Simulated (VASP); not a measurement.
Consider the following.

```
FePt
1.0
    2.72800     0.00000     0.00000
    0.00000     2.72800     0.00000
    0.00000     0.00000    17.60600
Fe Pt
2 2
Direct
  0.95919   0.99575   0.44956
  0.98530   0.96073   0.65663
  0.50609   0.52384   0.34234
  0.54941   0.51969   0.55147
```

The numbers are results of LDA (Ceperley-Alder, Perdew-Zunger), VASP's LDA PAW potentials (set 64) (plane waves; VASP), not measurements. Settings: 300 eV cut-off, 7×7×1 Γ-centred mesh, first-order Methfessel-Paxton smearing of 0.27 eV, potentials Fe Pt.

The cell holds a wide vacuum, so values per volume refer to the whole cell. The run has a spin-polarised start. Unless said otherwise, spin-orbit coupling is left out, though it shifts the bands of the heavy elements here.

Predict the cell moment, energy per atom (σ→0), largest force, band gap (on the k-mesh) with the smallest direct gap where there is one.

```json
{
  "band gap (on the k-mesh)": "none (metal, semimetal or under 0.01 eV)",
  "cell_moment": "6.68 μB",
  "energy per atom (σ→0)": "-749.2 kJ/mol of atoms",
  "largest_force": "1.507 eV/Å"
}
```

Give the moment on each site (PAW-sphere projection).

```json
[
 {"site": "Fe1", "moment (μB)": "2.86"},
 {"site": "Fe2", "moment (μB)": "2.93"},
 {"site": "Pt3", "moment (μB)": "0.33"},
 {"site": "Pt4", "moment (μB)": "0.38"}
]
```

The cell is a sheet with vacuum, built from a database entry that may be metastable or hypothetical.
